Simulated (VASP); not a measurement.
Here is a VASP 6.6.1 calculation.

Contents of POSCAR:

```
ReRh3
1.0
    3.8142705418      0.0000000000      0.0000000000
    0.0000000000      3.8142705418      0.0000000000
    0.0000000000      0.0000000000      3.8142705418
Rh Re
3 1
Direct
    0.0000000000      0.5000000000      0.5000000000
    0.5000000000      0.0000000000      0.5000000000
    0.5000000000      0.5000000000      0.0000000000
    0.0000000000      0.0000000000      0.0000000000
```

Contents of INCAR.step1:

```
PREC     = Accurate       # precision mode
ENCUT    = 520            # plane-wave cutoff, eV
ISMEAR   = -1             # smearing method
SIGMA    = 0.065          # smearing width, eV
LREAL    = False          # projectors in reciprocal space
LASPH    = True           # aspherical terms in the spheres
NELM     = 100            # most SCF steps
NBANDS   = 34             # bands
GGA      = PE             # functional
ALGO     = Normal         # electronic algorithm
EDIFF    = 1E-4           # SCF threshold, eV
LWAVE    = True           # write WAVECAR
LCHARG   = False          # write CHGCAR
```

INCAR.step2

```
PREC     = Accurate       # precision mode
ENCUT    = 520            # plane-wave cutoff, eV
EDIFF    = 1E-6           # SCF threshold, eV
ISMEAR   = -1             # smearing method
SIGMA    = 0.065          # smearing width, eV
LREAL    = False          # projectors in reciprocal space
LASPH    = True           # aspherical terms in the spheres
NELM     = 100            # most SCF steps
ALGO     = Normal         # electronic algorithm
ISIF     = 2              # what is computed and relaxed
LWAVE    = False          # write WAVECAR
LCHARG   = False          # write CHGCAR
METAGGA  = R2SCAN         # meta-GGA
LMIXTAU  = True         
NBANDS   = 34             # bands
ISTART   = 1
```

Contents of KPOINTS:

```
regular mesh
0
Gamma
  5 5 5
```

Potentials or basis: VASP PAW PBE potentials, release 64 (Rh_pv, Re).

The run is started by

```console
$ cat potpaw_PBE.64/Rh_pv/POTCAR potpaw_PBE.64/Re/POTCAR > POTCAR
$ cp INCAR.step1 INCAR
$ mpirun -np 1 vasp_std > vasp.out
$ cp INCAR.step2 INCAR
$ mpirun -np 1 vasp_std > vasp.out
```

Question: Predict the band gap on the k mesh.

Answer: None (metal or under the smearing width).

Question: What does it give for the pressure?

Answer: 1.1 GPa.

Caveat: the PAW data sets were made with another functional, which shifts forces and pressure a little. Spin-orbit coupling is left out, which matters for the levels of Re.

The r2SCAN single point behind this (4 atoms in its input) took 33 s on one MPI rank of Intel Xeon 6975P-C (Granite Rapids). The host was shared with other jobs.
